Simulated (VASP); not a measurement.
```yaml
crystal:
  lattice:
    - [1.73910, -3.01221, 0.00000]
    - [1.73910, 3.01221, 0.00000]
    - [0.00000, 0.00000, 5.81400]
  atoms:
    - { symbol: Ti, position: [0.00000, 0.00000, 0.00000] }
    - { symbol: S, position: [0.33333, 0.66667, 0.25000] }
    - { symbol: S, position: [0.66667, 0.33333, 0.75000] }
```

These are PBE GGA + U (Dudarev), VASP's PBE PAW potentials (set 64) (plane waves; VASP) values and carry that method's errors. Numerical set-up: 400 eV cut-off, 9×9×5 Γ-centred mesh, first-order Methfessel-Paxton smearing of 0.10 eV, potentials Ti_sv S, U − J: Ti 5.00 eV.

Q: Give the stress tensor in GPa (positive for a compressed cell).

A: 
```
-0.63   0.00   0.00
 0.00  -0.63   0.00
 0.00   0.00  -1.48
```
The pressure is its mean diagonal, -0.91 GPa.

The compound is TiS2 in the 1T layered structure. The cell was not relaxed at this level. The run is one of a series of settings (LDAU = .TRUE., LDAUJ = 0 0, LDAUL = 2 -1, LDAUTYPE = 2, LDAUU = 5.0 0 against the base run), some of them coarse on purpose.
